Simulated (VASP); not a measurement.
OSZICAR of a VASP run on B32N31:

File OSZICAR:
```
...
RMM:   3    -0.528937892569E+03   -0.18799E-03   -0.10171E-02   643   0.250E-01    0.120E-01
RMM:   4    -0.528937990715E+03   -0.98147E-04   -0.21113E-03   646   0.107E-01    0.743E-02
RMM:   5    -0.528938046748E+03   -0.56033E-04   -0.36601E-04   646   0.473E-02    0.348E-02
RMM:   6    -0.528938050331E+03   -0.35828E-05   -0.88481E-05   537   0.201E-02
  16 F= -.52893805E+03 E0= -.52893805E+03  d E =-.102675E-01  mag=     2.0000
       N       E                     dE             d eps       ncg     rms          rms(c)
DAV:   1    -0.528938284001E+03   -0.23725E-03   -0.88564E-02   728   0.838E-01    0.603E-02
RMM:   2    -0.528938367378E+03   -0.83377E-04   -0.12357E-03   636   0.981E-02    0.312E-02
RMM:   3    -0.528938369436E+03   -0.20579E-05   -0.21369E-04   642   0.366E-02    0.175E-02
RMM:   4    -0.528938370761E+03   -0.13251E-05   -0.46908E-05   481   0.161E-02
  17 F= -.52893837E+03 E0= -.52893837E+03  d E =-.105880E-01  mag=     2.0000
       N       E                     dE             d eps       ncg     rms          rms(c)
DAV:   1    -0.528942064261E+03   -0.36948E-02   -0.16012E+00   664   0.354E+00    0.262E-01
RMM:   2    -0.528943521235E+03   -0.14570E-02   -0.23744E-02   636   0.430E-01    0.135E-01
RMM:   3    -0.528943562715E+03   -0.41479E-04   -0.41725E-03   642   0.162E-01    0.713E-02
RMM:   4    -0.528943604823E+03   -0.42109E-04   -0.83564E-04   649   0.673E-02    0.427E-02
RMM:   5    -0.528943624262E+03   -0.19438E-04   -0.13529E-04   587   0.295E-02    0.212E-02
RMM:   6    -0.528943626714E+03   -0.24523E-05   -0.34104E-05   445   0.118E-02
  18 F= -.52894363E+03 E0= -.52894363E+03  d E =-.525595E-02  mag=     2.0000
       N       E                     dE             d eps       ncg     rms          rms(c)
DAV:   1    -0.528943641651E+03   -0.17389E-04   -0.62886E-03   728   0.222E-01    0.169E-02
RMM:   2    -0.528943647126E+03   -0.54757E-05   -0.91069E-05   625   0.267E-02    0.865E-03
RMM:   3    -0.528943646923E+03    0.20333E-06   -0.15279E-05   392   0.102E-02    0.464E-03
RMM:   4    -0.528943647073E+03   -0.14962E-06   -0.31982E-06   380   0.438E-03
  19 F= -.52894365E+03 E0= -.52894365E+03  d E =-.527631E-02  mag=     2.0000
       N       E                     dE             d eps       ncg     rms          rms(c)
DAV:   1    -0.528946439837E+03   -0.27929E-02   -0.84045E-01   650   0.253E+00    0.185E-01
RMM:   2    -0.528947152972E+03   -0.71314E-03   -0.11764E-02   636   0.301E-01    0.963E-02
RMM:   3    -0.528947176225E+03   -0.23252E-04   -0.20553E-03   643   0.112E-01    0.511E-02
RMM:   4    -0.528947196978E+03   -0.20754E-04   -0.41247E-04   644   0.472E-02    0.299E-02
RMM:   5    -0.528947207924E+03   -0.10946E-04   -0.76538E-05   507   0.209E-02    0.144E-02
RMM:   6    -0.528947208795E+03   -0.87101E-06   -0.14696E-05   400   0.794E-03
  20 F= -.52894721E+03 E0= -.52894721E+03  d E =-.356172E-02  mag=     2.0000
       N       E                     dE             d eps       ncg     rms          rms(c)
DAV:   1    -0.528947317301E+03   -0.10938E-03   -0.47761E-02   728   0.604E-01    0.447E-02
RMM:   2    -0.528947358529E+03   -0.41228E-04   -0.67924E-04   636   0.721E-02    0.231E-02
RMM:   3    -0.528947360700E+03   -0.21714E-05   -0.12172E-04   623   0.270E-02    0.122E-02
RMM:   4    -0.528947361886E+03   -0.11857E-05   -0.22256E-05   418   0.110E-02
  21 F= -.52894736E+03 E0= -.52894736E+03  d E =-.371481E-02  mag=     2.0000
       N       E                     dE             d eps       ncg     rms          rms(c)
DAV:   1    -0.528949728301E+03   -0.23676E-02   -0.62169E-01   650   0.210E+00    0.178E-01
RMM:   2    -0.528950217987E+03   -0.48969E-03   -0.90120E-03   636   0.259E-01    0.896E-02
RMM:   3    -0.528950231909E+03   -0.13922E-04   -0.16073E-03   643   0.972E-02    0.493E-02
RMM:   4    -0.528950248222E+03   -0.16313E-04   -0.31672E-04   638   0.416E-02    0.297E-02
RMM:   5    -0.528950257402E+03   -0.91806E-05   -0.66841E-05   489   0.186E-02
  22 F= -.52895026E+03 E0= -.52895026E+03  d E =-.289552E-02  mag=     2.0000
       N       E                     dE             d eps       ncg     rms          rms(c)
DAV:   1    -0.528950399996E+03   -0.15177E-03   -0.46651E-02   728   0.575E-01    0.502E-02
RMM:   2    -0.528950442250E+03   -0.42254E-04   -0.70311E-04   636   0.723E-02    0.261E-02
RMM:   3    -0.528950444902E+03   -0.26522E-05   -0.12762E-04   618   0.274E-02    0.147E-02
RMM:   4    -0.528950446495E+03   -0.15929E-05   -0.25571E-05   420   0.121E-02
  23 F= -.52895045E+03 E0= -.52895045E+03  d E =-.308461E-02  mag=     2.0000
       N       E                     dE             d eps       ncg     rms          rms(c)
DAV:   1    -0.528952234138E+03   -0.17892E-02   -0.53970E-01   636   0.192E+00    0.173E-01
RMM:   2    -0.528952696745E+03   -0.46261E-03   -0.84668E-03   636   0.250E-01    0.863E-02
RMM:   3    -0.528952707677E+03   -0.10933E-04   -0.14645E-03   641   0.932E-02    0.468E-02
RMM:   4    -0.528952719357E+03   -0.11680E-04   -0.27839E-04   637   0.395E-02    0.277E-02
RMM:   5    -0.528952726894E+03   -0.75364E-05   -0.55433E-05   472   0.173E-02
  24 F= -.52895273E+03 E0= -.52895273E+03  d E =-.228040E-02  mag=     2.0000
       N       E                     dE             d eps       ncg     rms          rms(c)
DAV:   1    -0.528952784587E+03   -0.65229E-04   -0.24025E-02   728   0.405E-01    0.377E-02
RMM:   2    -0.528952809078E+03   -0.24491E-04   -0.39548E-04   636   0.540E-02    0.196E-02
RMM:   3    -0.528952810789E+03   -0.17110E-05   -0.69729E-05   533   0.204E-02    0.110E-02
RMM:   4    -0.528952811507E+03   -0.71834E-06   -0.12794E-05   388   0.901E-03
  25 F= -.52895281E+03 E0= -.52895281E+03  d E =-.236501E-02  mag=     2.0000
       N       E                     dE             d eps       ncg     rms          rms(c)
DAV:   1    -0.528954151869E+03   -0.13411E-02   -0.51920E-01   650   0.189E+00    0.168E-01
RMM:   2    -0.528954508821E+03   -0.35695E-03   -0.75762E-03   636   0.236E-01    0.827E-02
RMM:   3    -0.528954515390E+03   -0.65684E-05   -0.13571E-03   642   0.892E-02    0.460E-02
RMM:   4    -0.528954528736E+03   -0.13347E-04   -0.27148E-04   641   0.381E-02    0.275E-02
RMM:   5    -0.528954535689E+03   -0.69525E-05   -0.53600E-05   476   0.166E-02
  26 F= -.52895454E+03 E0= -.52895454E+03  d E =-.172418E-02  mag=     2.0000
       N       E                     dE             d eps       ncg     rms          rms(c)
DAV:   1    -0.528954569583E+03   -0.40847E-04   -0.18360E-02   728   0.355E-01    0.329E-02
RMM:   2    -0.528954585163E+03   -0.15580E-04   -0.28233E-04   636   0.457E-02    0.170E-02
RMM:   3    -0.528954586384E+03   -0.12207E-05   -0.51640E-05   484   0.176E-02    0.980E-03
RMM:   4    -0.528954587080E+03   -0.69597E-06   -0.10113E-05   390   0.786E-03
  27 F= -.52895459E+03 E0= -.52895459E+03  d E =-.177557E-02  mag=     2.0000
       N       E                     dE             d eps       ncg     rms          rms(c)
DAV:   1    -0.528955544927E+03   -0.95854E-03   -0.47970E-01   636   0.182E+00    0.160E-01
RMM:   2    -0.528955957826E+03   -0.41290E-03   -0.69608E-03   636   0.227E-01    0.804E-02
RMM:   3    -0.528955979260E+03   -0.21434E-04   -0.12319E-03   643   0.848E-02    0.437E-02
RMM:   4    -0.528955991871E+03   -0.12611E-04   -0.23939E-04   636   0.363E-02    0.248E-02
RMM:   5    -0.528955999036E+03   -0.71643E-05   -0.51712E-05   467   0.156E-02
  28 F= -.52895600E+03 E0= -.52895600E+03  d E =-.141196E-02  mag=     2.0000
       N       E                     dE             d eps       ncg     rms          rms(c)
DAV:   1    -0.528956028127E+03   -0.36255E-04   -0.11281E-02   728   0.279E-01    0.259E-02
RMM:   2    -0.528956040406E+03   -0.12279E-04   -0.17565E-04   636   0.362E-02    0.137E-02
RMM:   3    -0.528956041707E+03   -0.13011E-05   -0.31840E-05   426   0.137E-02    0.791E-03
RMM:   4    -0.528956042166E+03   -0.45901E-06   -0.58132E-06   385   0.609E-03
  29 F= -.52895604E+03 E0= -.52895604E+03  d E =-.145509E-02  mag=     2.0000
       N       E                     dE             d eps       ncg     rms          rms(c)
DAV:   1    -0.528956525923E+03   -0.48422E-03   -0.21025E-01   636   0.124E+00    0.103E-01
RMM:   2    -0.528956736785E+03   -0.21086E-03   -0.32452E-03   636   0.157E-01    0.517E-02
RMM:   3    -0.528956745682E+03   -0.88968E-05   -0.54977E-04   643   0.580E-02    0.288E-02
RMM:   4    -0.528956749343E+03   -0.36608E-05   -0.10521E-04   599   0.247E-02    0.174E-02
RMM:   5    -0.528956752537E+03   -0.31939E-05   -0.22620E-05   412   0.111E-02
  30 F= -.52895675E+03 E0= -.52895675E+03  d E =-.710371E-03  mag=     2.0000
       N       E                     dE             d eps       ncg     rms          rms(c)
DAV:   1    -0.528956753109E+03   -0.37660E-05   -0.45758E-05   648   0.179E-02    0.409E-03
RMM:   2    -0.528956753413E+03   -0.30435E-06   -0.20852E-06   372   0.431E-03    0.251E-03
RMM:   3    -0.528956753443E+03   -0.29566E-07   -0.15974E-07   165   0.171E-03    0.150E-03
RMM:   4    -0.528956753449E+03   -0.64138E-08   -0.29385E-08   113   0.141E-03
  31 F= -.52895675E+03 E0= -.52895675E+03  d E =-.711283E-03  mag=     2.0000
       N       E                     dE             d eps       ncg     rms          rms(c)
DAV:   1    -0.528956857682E+03   -0.10424E-03   -0.99912E-02   636   0.868E-01    0.662E-02
RMM:   2    -0.528956959451E+03   -0.10177E-03   -0.14996E-03   636   0.106E-01    0.339E-02
RMM:   3    -0.528956962598E+03   -0.31464E-05   -0.24238E-04   639   0.393E-02    0.191E-02
RMM:   4    -0.528956964309E+03   -0.17116E-05   -0.51670E-05   491   0.170E-02
  32 F= -.52895696E+03 E0= -.52895696E+03  d E =-.210860E-03  mag=     2.0000
```

Question: Which electronic solver shows in the log?

Answer: Each ionic step shown in full opens with blocked Davidson (DAV) and goes on with RMM-DIIS (RMM). The INCAR had ALGO = Fast.

Question: How was spin treated?

Answer: Collinear spin (ISPIN = 2): the summary line carries one mag value, 2.00 μB in the cell.

Question: Can the final energy be trusted as converged?

Answer: The run converged. It stopped with EDIFF = 1E-5, NELM = 100, NSW = 60 and EDIFFG = -0.03 after 32 ionic steps (PBE GGA, plane waves, VASP's PBE PAW potentials (set 64)).  The cell is charged, with a uniform compensating background. The supercell is sampled at Γ alone, which is coarse: total energies, pressure and levels can be off, energies of defects by several tenths of an eV.

The cell is a supercell with a defect, built from BN (zinc blende): vac_N, charge -1. The total moment is imposed (NUPDOWN), so this need not be the lowest spin state.
